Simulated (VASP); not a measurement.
# YSb (F-43m) in VASP: further runs

The runs below take YSb through single point, with PBE.

Everything below comes from runs of VASP 6.6.1. Logs are shortened: lines on timing, memory, paths and dates and some standing lists are left out, and cuts for length are marked.

### 1 The cell of the first run

Symmetry: F-43m, No. 216, cubic system. Conventional cell: a = 6.819 Å, b = 6.819 Å, c = 6.819 Å, α = 90.00°, β = 90.00°, γ = 90.00°. Within 3.9 Å of Y (site symmetry -43m) lie 4 Sb at 2.95 Å. Within 3.9 Å of Sb (site symmetry -43m) lie 4 Y at 2.95 Å.

### 2 Single point, PBE (volume changed by -5%)

Contents of INCAR:

```
PREC = Accurate ; ENCUT = 500
EDIFF = 1E-6 ; ISMEAR = 0
SIGMA = 0.01 ; LREAL = F
LASPH = T ; NELM = 120
ALGO = Normal ; ISIF = 2
LWAVE = F ; LCHARG = F
GGA = PE ; NBANDS = 15
GGA_COMPAT = F
```

Contents of KPOINTS:

```
Automatic mesh
0
Gamma
  4 4 4
```

Contents of POSCAR:

```
YSb
1.0
    0.0000000000      3.4094642470      3.4094642470
    3.4094642470      0.0000000000      3.4094642470
    3.4094642470      3.4094642470      0.0000000000
Y Sb
1 1
Direct
    0.0000000000      0.0000000000      0.0000000000
    0.2500000000      0.2500000000      0.2500000000
```

Potentials or basis: VASP PAW PBE potentials, release 64 (Y_sv, Sb).

Run with:

```bash
cat potpaw_PBE.64/Y_sv/POTCAR potpaw_PBE.64/Sb/POTCAR > POTCAR
mpirun -np 1 vasp_std > vasp.out
```

OUTCAR:

```text
PREC = Accurate
   ENCUT = 500
   EDIFF = 1E-6
   ISMEAR = 0
   LREAL = F
   LASPH = T
   NELM = 120
   ISIF = 2
   GGA = PE

 ion  position               nearest neighbor table
   1  0.000  0.000  0.000-   2 2.95   2 2.95   2 2.95   2 2.95
   2  0.250  0.250  0.250-   1 2.95   1 2.95   1 2.95   1 2.95

  LATTYP: Found a face centered cubic cell.
 ALAT       =     6.8189284940

  Lattice vectors:

 A1 = (   0.0000000000,   3.4094642470,   3.4094642470)
 A2 = (   3.4094642470,   0.0000000000,   3.4094642470)
 A3 = (   3.4094642470,   3.4094642470,   0.0000000000)

Analysis of symmetry for initial positions (statically):
=====================================================================
 Subroutine PRICEL returns:
 Original cell was already a primitive cell.

 Routine SETGRP: Setting up the symmetry group for a
 face centered cubic supercell.

 Subroutine GETGRP returns: Found 24 space group operations
 (whereof 24 operations were pure point group operations)
 out of a pool of 48 trial point group operations.

The static configuration has the point symmetry T_d .

Analysis of symmetry for dynamics (positions and initial velocities):
=====================================================================
 Subroutine PRICEL returns:
 Original cell was already a primitive cell.

 Routine SETGRP: Setting up the symmetry group for a
 face centered cubic supercell.

 Subroutine GETGRP returns: Found 24 space group operations
 (whereof 24 operations were pure point group operations)
 out of a pool of 48 trial point group operations.

The dynamic configuration has the point symmetry T_d .

 Subroutine INISYM returns: Found 24 space group operations
 (whereof 24 operations are pure point group operations),
 and found     1 'primitive' translations

----------------------------------------------------------------------------------------

                                     Primitive cell

  volume of cell :      79.2663

  direct lattice vectors                    reciprocal lattice vectors
     0.000000000  3.409464247  3.409464247    -0.146650607  0.146650607  0.146650607
     3.409464247  0.000000000  3.409464247     0.146650607 -0.146650607  0.146650607
     3.409464247  3.409464247  0.000000000     0.146650607  0.146650607 -0.146650607

  length of vectors
     4.821710579  4.821710579  4.821710579     0.254006302  0.254006302  0.254006302

  position of ions in fractional coordinates (direct lattice)
     0.000000000  0.000000000  0.000000000
     0.250000000  0.250000000  0.250000000

  ion indices of the primitive-cell ions
   primitive index   ion index
                 1           1
                 2           2

----------------------------------------------------------------------------------------

 KPOINTS: Automatic mesh

Automatic generation of k-mesh.
 Grid dimensions read from file:
 generate k-points for:    4    4    4

 Generating k-lattice:

  Cartesian coordinates                     Fractional coordinates (reciprocal lattice)
    -0.036662652  0.036662652  0.036662652     0.250000000  0.000000000  0.000000000
     0.036662652 -0.036662652  0.036662652     0.000000000  0.250000000  0.000000000
     0.036662652  0.036662652 -0.036662652     0.000000000  0.000000000  0.250000000

  Length of vectors
     0.063501575  0.063501575  0.063501575

  Shift w.r.t. Gamma in fractional coordinates (k-lattice)
     0.000000000  0.000000000  0.000000000

 Subroutine IBZKPT returns following result:
 ===========================================

 Found      8 irreducible k-points:

 Following reciprocal coordinates:
            Coordinates               Weight
  0.000000  0.000000  0.000000      1.000000
  0.250000  0.000000  0.000000      8.000000
  0.500000  0.000000  0.000000      4.000000
  0.250000  0.250000  0.000000      6.000000
  0.500000  0.250000  0.000000     24.000000
 -0.250000  0.250000  0.000000     12.000000
  0.500000  0.500000  0.000000      3.000000
 -0.250000  0.500000  0.250000      6.000000
   k-points           NKPTS =      8   k-points in BZ     NKDIM =      8   number of bands    NBANDS=     15
   number of dos      NEDOS =    301   number of ions     NIONS =      2
   total plane-waves  NPLWV =  46656
   dimension x,y,z NGX =    36 NGY =   36 NGZ =   36
   dimension x,y,z NGXF=    72 NGYF=   72 NGZF=   72
   ions per type =               1   1
   NGX,Y,Z   is equivalent  to a cutoff of  12.41, 12.41, 12.41 a.u.
   NGXF,Y,Z  is equivalent  to a cutoff of  24.82, 24.82, 24.82 a.u.
 SYSTEM =  unknown system
   PREC   = accura    normal or accurate (medium, high low for compatibility)
   ISTART =      0    job   : 0-new  1-cont  2-samecut
   ICHARG =      2    charge: 1-file 2-atom 10-const
   ISPIN  =      1    spin polarized calculation?
   LNONCOLLINEAR =      F non collinear calculations
   LSORBIT =      F    spin-orbit coupling
   LASPH  =      T    aspherical Exc in radial PAW
   ENCUT  =  500.0 eV  36.75 Ry    6.06 a.u.   8.79  8.79  8.79*2*pi/ulx,y,z
   NELM   =    120;   NELMIN=  2; NELMDL= -5     # of ELM steps
   EDIFF  = 0.1E-05   stopping-criterion for ELM
   LREAL  =      F    real-space projection
   EDIFFG = 0.1E-04   stopping-criterion for IOM
   NSW    =      0    number of steps for IOM
   IBRION =     -1    ionic relax: 0-MD 1-quasi-New 2-CG
   NFREE  =      0    steps in history (QN), initial steepest desc. (CG)
   ISIF   =      2    stress and relaxation
   ISYM   =      2    0-nonsym 1-usesym 2-fastsym
   POTIM  = 0.5000    time-step for ionic-motion
   TEBEG  =    0.0;   TEEND  =   0.0 temperature during run
   PSTRESS=    0.0 pullay stress
   NELECT =      16.0000    total number of electrons
   NUPDOWN=      -1.0000    fix difference up-down
   EMIN   =  10.00;   EMAX   =-10.00  energy-range for DOS
   EFERMI =   0.00;   METHOD = LEGACY
   ISMEAR =     0;   SIGMA  =   0.01  broadening in eV -4-tet -1-fermi 0-gaus
   EFERMI_NEDOS =   21; number of points for ismear=-14 and -15
   IALGO  =     38    algorithm
   IMIX   =      4    mixing-type and parameters
     AMIX     =   0.40;   BMIX     =  1.00
     AMIX_MAG =   1.60;   BMIX_MAG =  1.00
  volume/ion in A,a.u.               =      39.63       267.46
  Fermi-wavevector in a.u.,A,eV,Ry     =   0.960326  1.814753 12.547647  0.922226
  Thomas-Fermi vector in A             =   2.089600
   LORBIT       =      0    0 simple, 1 ext, 2 COOP (PROOUT), +10 PAW based schemes
   GGA     = PE    functional components
   LHFCALC =     F    Hartree Fock is set to
   AEXX    =    0.0000 exact exchange contribution
   IVDW    =     0    specifies the selected vdW correction
   LEPSILON=     F    determine dielectric tensor
   LRPA    =     F    only Hartree local field effects (RPA)
 non-spin polarized calculation
 Gauss-broadening in eV      SIGMA  =   0.01
  energy-cutoff  :      500.00
  volume of cell :       79.27
 maximum number of plane-waves:      2044
   NGX = 17   NGY = 17   NGZ = 17

 number of electron      16.0000001 magnetization

 Free energy of the ion-electron system (eV)
  ---------------------------------------------------
  ext. energy  EPLUGINS =         0.00000000
  ---------------------------------------------------
  free energy    TOTEN  =       -11.79349064 eV

  energy without entropy =      -11.79349064  energy(sigma->0) =      -11.79349064

 E-fermi :   2.0420     XC(G=0):  -8.1940

 val. band max:        1.9939734930   @ k =   0.5000   0.5000   0.0000
 cond. band min:       3.3815523593   @ k =   0.5000   0.5000   0.0000
 fundamental gap:      1.3875788663
 Fermi energy:         2.0419915451

 k-point     1 :       0.0000    0.0000    0.0000
  band No.  band energies     occupation
      1     -40.2495      2.00000
      2     -20.2278      2.00000
      3     -20.2278      2.00000
      4     -20.2278      2.00000
      5      -6.0499      2.00000
      6       1.3986      2.00000
      7       1.3986      2.00000
      8       1.3986      2.00000
      9       4.7930      0.00000
     10       4.7930      0.00000
     11       4.9686      0.00000
     12       8.3585      0.00000
     13       8.3585      0.00000
     14       8.3585      0.00000
     15       9.4555      0.00000

 k-point     2 :       0.2500    0.0000    0.0000
  band No.  band energies     occupation
      1     -40.2487      2.00000
      2     -20.2491      2.00000
      3     -20.2309      2.00000
      4     -20.2309      2.00000
      5      -5.7602      2.00000
      6       0.6614      2.00000
      7       1.5415      2.00000
      8       1.5415      2.00000
      9       4.6798      0.00000
     10       4.6798      0.00000
     11       6.0946      0.00000
     12       6.6625      0.00000
     13       7.7725      0.00000
     14       7.7725      0.00000
     15       8.7981      0.00000

 k-point     3 :       0.5000    0.0000    0.0000
  band No.  band energies     occupation
      1     -40.2479      2.00000
      2     -20.2701      2.00000
      3     -20.2340      2.00000
      4     -20.2340      2.00000
      5      -5.4421      2.00000
      6       0.2131      2.00000
      7       1.6444      2.00000
      8       1.6444      2.00000
      9       4.8526      0.00000
     10       5.0529      0.00000
     11       5.0529      0.00000
     12       6.4944      0.00000
     13       6.4944      0.00000
     14       6.7845      0.00000
     15      10.5918      0.00000
[... 55 lines left out ...]
 k-point     7 :       0.5000    0.5000    0.0000
  band No.  band energies     occupation
      1     -40.2473      2.00000
      2     -20.2712      2.00000
      3     -20.2424      2.00000
      4     -20.2424      2.00000
      5      -5.2328      2.00000
      6       0.0272      2.00000
      7       1.9940      2.00000
      8       1.9940      2.00000
      9       3.3816      0.00000
     10       4.7239      0.00000
     11       5.4299      0.00000
     12       5.6017      0.00000
     13       5.6017      0.00000
     14       9.2603      0.00000
     15       9.8065      0.00000

 k-point     8 :      -0.2500    0.5000    0.2500
  band No.  band energies     occupation
      1     -40.2473      2.00000
      2     -20.2656      2.00000
      3     -20.2480      2.00000
      4     -20.2425      2.00000
      5      -5.2344      2.00000
      6       0.8019      2.00000
      7       0.8094      2.00000
      8       1.9089      2.00000
      9       3.4776      0.00000
     10       4.7313      0.00000
     11       5.2595      0.00000
     12       5.8256      0.00000
     13       6.6642      0.00000
     14       9.8872      0.00000
     15       9.9373      0.00000

------------------------ aborting loop because EDIFF is reached ----------------------------------------

  FORCE on cell =-STRESS in cart. coord.  units (eV):
  Direction    XX          YY          ZZ          XY          YZ          ZX
  --------------------------------------------------------------------------------------
  -------------------------------------------------------------------------------------
  Total        1.2014131      1.2014131      1.2014131      0.0000000     -0.0000000      0.0000000
  in kB       24.2836817     24.2836817     24.2836817      0.0000000     -0.0000000      0.0000000
  external PRESSURE =      24.2836817 kB  Pullay stress =       0.0000000 kB

 VOLUME and BASIS-vectors are now :
 -----------------------------------------------------------------------------
  energy-cutoff  :      500.00
  volume of cell :       79.27
      direct lattice vectors                 reciprocal lattice vectors
     0.000000000  3.409464247  3.409464247    -0.146650607  0.146650607  0.146650607
     3.409464247  0.000000000  3.409464247     0.146650607 -0.146650607  0.146650607
     3.409464247  3.409464247  0.000000000     0.146650607  0.146650607 -0.146650607

 POSITION                                       TOTAL-FORCE (eV/Angst)
 -----------------------------------------------------------------------------------
      0.00000      0.00000      0.00000        -0.000000     -0.000000     -0.000000
      1.70473      1.70473      1.70473         0.000000      0.000000      0.000000
 -----------------------------------------------------------------------------------
    total drift:                                0.000000      0.000000      0.000000

  FREE ENERGIE OF THE ION-ELECTRON SYSTEM (eV)
  ---------------------------------------------------
  free  energy   TOTEN  =       -11.7934906374 eV

  energy  without entropy=      -11.7934906374  energy(sigma->0) =      -11.79349064
```

Run time: 36 s. Hardware: 1 thread of AMD EPYC 7R13, shared host; peak memory 0.18 GiB.

Results:

| Property | Result |
| --- | --- |
| Free energy | -11.7935 eV |
| Pressure | 2.4 GPa |
| Band gap on the k mesh | 1.39 eV, direct |

Caveat: the cell differs from its parent crystal (volume changed by -5%); spin-orbit coupling is left out, which moves the levels of the heavy elements. A k mesh can miss the band edges.

### 3 Single point, PBE

This run uses another cell than the first one, of 41.72 Å³/atom, 1.053 times its volume.

Contents of INCAR:

```
PREC = Accurate
ENCUT = 500
EDIFF = 1E-6
ISMEAR = 0
SIGMA = 0.01
LREAL = F
LASPH = T
NELM = 120
ALGO = Normal
ISIF = 2
LWAVE = F
LCHARG = T
GGA = PE
LELF = T
LVHAR = T
NBANDS = 15
GGA_COMPAT = F
```

Contents of KPOINTS:

```
regular mesh
0
Gamma
  4 4 4
```

Contents of POSCAR:

```
YSb
1.0
    0.0000000000      3.4682596676      3.4682596676
    3.4682596676      0.0000000000      3.4682596676
    3.4682596676      3.4682596676      0.0000000000
Y Sb
1 1
Direct
    0.0000000000      0.0000000000      0.0000000000
    0.2500000000      0.2500000000      0.2500000000
```

Potentials or basis: VASP PAW PBE potentials, release 64 (Y_sv, Sb).

Run with:

```bash
cat potpaw_PBE.64/Y_sv/POTCAR potpaw_PBE.64/Sb/POTCAR > POTCAR
mpirun -np 1 vasp_std > vasp.out
```

OUTCAR:

```text
PREC = Accurate
   ENCUT = 500
   EDIFF = 1E-6
   ISMEAR = 0
   LREAL = F
   LASPH = T
   NELM = 120
   ISIF = 2
   GGA = PE

 ion  position               nearest neighbor table
   1  0.000  0.000  0.000-   2 3.00   2 3.00   2 3.00   2 3.00
   2  0.250  0.250  0.250-   1 3.00   1 3.00   1 3.00   1 3.00

  LATTYP: Found a face centered cubic cell.
 ALAT       =     6.9365193352

  Lattice vectors:

 A1 = (   0.0000000000,   3.4682596676,   3.4682596676)
 A2 = (   3.4682596676,   0.0000000000,   3.4682596676)
 A3 = (   3.4682596676,   3.4682596676,   0.0000000000)

Analysis of symmetry for initial positions (statically):
=====================================================================
 Subroutine PRICEL returns:
 Original cell was already a primitive cell.

 Routine SETGRP: Setting up the symmetry group for a
 face centered cubic supercell.

 Subroutine GETGRP returns: Found 24 space group operations
 (whereof 24 operations were pure point group operations)
 out of a pool of 48 trial point group operations.

The static configuration has the point symmetry T_d .

Analysis of symmetry for dynamics (positions and initial velocities):
[... 158 lines left out ...]
      8       1.1609      2.00000
      9       4.4339      0.00000
     10       4.4339      0.00000
     11       4.5059      0.00000
     12       7.8397      0.00000
     13       7.8397      0.00000
     14       7.8397      0.00000
[... 113 lines left out ...]
      2     -20.6967      2.00000
      3     -20.6835      2.00000
      4     -20.6792      2.00000
      5      -5.4887      2.00000
      6       0.5381      2.00000
      7       0.6064      2.00000
      8       1.6077      2.00000
      9       3.2133      0.00000
     10       4.3544      0.00000
     11       4.8579      0.00000
     12       5.4006      0.00000
     13       6.1710      0.00000
     14       9.3197      0.00000
     15       9.3222      0.00000

------------------------ aborting loop because EDIFF is reached ----------------------------------------

  FORCE on cell =-STRESS in cart. coord.  units (eV):
  Direction    XX          YY          ZZ          XY          YZ          ZX
  --------------------------------------------------------------------------------------
  -------------------------------------------------------------------------------------
  Total        0.1362327      0.1362327      0.1362327     -0.0000000     -0.0000000      0.0000000
  in kB        2.6159357      2.6159357      2.6159357     -0.0000000     -0.0000000      0.0000000
  external PRESSURE =       2.6159357 kB  Pullay stress =       0.0000000 kB

 VOLUME and BASIS-vectors are now :
 -----------------------------------------------------------------------------
  energy-cutoff  :      500.00
  volume of cell :       83.44
      direct lattice vectors                 reciprocal lattice vectors
     0.000000000  3.468259668  3.468259668    -0.144164523  0.144164523  0.144164523
     3.468259668  0.000000000  3.468259668     0.144164523 -0.144164523  0.144164523
     3.468259668  3.468259668  0.000000000     0.144164523  0.144164523 -0.144164523

 POSITION                                       TOTAL-FORCE (eV/Angst)
 -----------------------------------------------------------------------------------
      0.00000      0.00000      0.00000        -0.000000     -0.000000     -0.000000
      1.73413      1.73413      1.73413         0.000000      0.000000      0.000000
 -----------------------------------------------------------------------------------
    total drift:                                0.000000      0.000000      0.000000

  FREE ENERGIE OF THE ION-ELECTRON SYSTEM (eV)
  ---------------------------------------------------
  free  energy   TOTEN  =       -11.8279150065 eV

  energy  without entropy=      -11.8279150065  energy(sigma->0) =      -11.82791501
```

It took 38 s on 1 thread of AMD EPYC 7R13, shared host; peak memory 0.18 GiB.

Results:

```
Free energy            : -11.8279 eV
Pressure               : 0.3 GPa
Band gap on the k mesh : 1.45 eV, direct
```

Caveat: spin-orbit coupling is left out, which moves the levels of the heavy elements. As with any semilocal functional, this PBE gap is likely too small.
